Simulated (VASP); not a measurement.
A 71-atom supercell of ZnO (wurtzite) holds O vacancy in charge state +1. Its atoms are relaxed twice in PBE, with the total moment held at 1 and at 3 μB, and each structure then gets a single HSE06 energy at the same moment, without further relaxation. The numbers are results of HSE06 screened hybrid, VASP's PBE PAW potentials (set 64) (plane waves; VASP 6.6.1), not measurements. Numerical set-up: PREC = Normal, LREAL = Auto, ISYM = 0, NELECT = 641.0, EDIFF = 1E-5, 400 eV cut-off, 1×1×1 Γ-centred mesh, Gaussian smearing of 0.050 eV, potentials Zn O.

The cell is charged, with a uniform compensating background. The supercell is sampled at Γ alone, which is coarse: total energies, pressure and levels can be off, energies of defects by several tenths of an eV.

Problem. Which spin state lies lower, and by how much?

Solution. The state with 1 μB lies lower, by 3.04 eV.

The cell is a supercell with a defect, built from ZnO (wurtzite). The cell's shape comes from a PBE relaxation.
